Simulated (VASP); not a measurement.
Given:

```
BaTe
1.0
    5.01260     0.00000     0.00000
    0.00000     5.01260     0.00000
    0.00000     0.00000    29.36824
Ba Te
4 4
Direct
  0.00000   0.50000   0.32176
  0.50000   0.00000   0.43837
  0.00000   0.50000   0.56163
  0.50000   0.00000   0.67824
  0.00000   0.50000   0.43957
  0.50000   0.00000   0.31815
  0.00000   0.50000   0.68185
  0.50000   0.00000   0.56043
```

Calculation: PBE GGA, VASP's PBE PAW potentials (set 64) (plane waves; VASP 6.6.1). Settings: PREC = Normal, 400 eV cut-off, 4×4×1 Γ-centred mesh, Gaussian smearing of 0.050 eV, potentials Ba_sv Te.

Unless said otherwise, spin-orbit coupling is left out, though it shifts the bands of the heavy elements here.

Question: Predict the energy per atom (σ→0), band gap (on the k-mesh) with the smallest direct gap where there is one.

Answer: 
* **band gap (on the k-mesh)**: 1.63 eV
* **smallest direct gap (on the k-mesh)**: 1.63 eV
* **energy per atom (σ→0)**: -406.9 kJ/mol of atoms

The cell is a thin slab with vacuum, built from BaTe (rock salt): (100) face.
